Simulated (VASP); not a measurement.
Harmonic phonons of Cu₃Au (L1_2) from finite displacements in a 2×2×2 supercell. Mesh and cut-off are the supercell's.

Here is the system:

```yaml
crystal:
  lattice:
    - [3.71378, 0.00000, 0.00000]
    - [0.00000, 3.71378, 0.00000]
    - [0.00000, 0.00000, 3.71378]
  atoms:
    - { symbol: Cu, position: [0.00000, 0.50000, 0.50000] }
    - { symbol: Cu, position: [0.50000, 0.00000, 0.50000] }
    - { symbol: Cu, position: [0.50000, 0.50000, 0.00000] }
    - { symbol: Au, position: [0.00000, 0.00000, 0.00000] }
```

All values below come from PBEsol GGA, VASP's PBE PAW potentials (set 64) (plane waves; VASP). Numerical set-up: 400 eV cut-off, 3×3×3 Γ-centred mesh, first-order Methfessel-Paxton smearing of 0.10 eV, potentials Cu Au.

The supercell is small, so branches between its commensurate points are interpolated roughly.

### Question
Give the frequencies (cm⁻¹; imaginary ones negative) at the high-symmetry points.

### Answer

```json
[
 {"branch": "1", "Γ": "0", "X": "86", "M": "85", "R": "76"},
 {"branch": "2", "Γ": "0", "X": "86", "M": "85", "R": "76"},
 {"branch": "3", "Γ": "0", "X": "116", "M": "89", "R": "76"},
 {"branch": "4", "Γ": "127", "X": "116", "M": "115", "R": "91"},
 {"branch": "5", "Γ": "127", "X": "119", "M": "130", "R": "91"},
 {"branch": "6", "Γ": "127", "X": "143", "M": "152", "R": "150"},
 {"branch": "7", "Γ": "176", "X": "180", "M": "168", "R": "150"},
 {"branch": "8", "Γ": "176", "X": "191", "M": "181", "R": "150"},
 {"branch": "9", "Γ": "176", "X": "191", "M": "181", "R": "193"},
 {"branch": "10", "Γ": "225", "X": "198", "M": "202", "R": "240"},
 {"branch": "11", "Γ": "225", "X": "200", "M": "202", "R": "240"},
 {"branch": "12", "Γ": "225", "X": "200", "M": "219", "R": "240"}
]
```
The highest frequency is 240 cm⁻¹. No branch is imaginary beyond numerical noise (20 cm⁻¹), so no instability shows on this path; only the points that fit the supercell are exact.

The compound is Cu3Au in the L1_2 structure. It was relaxed first.
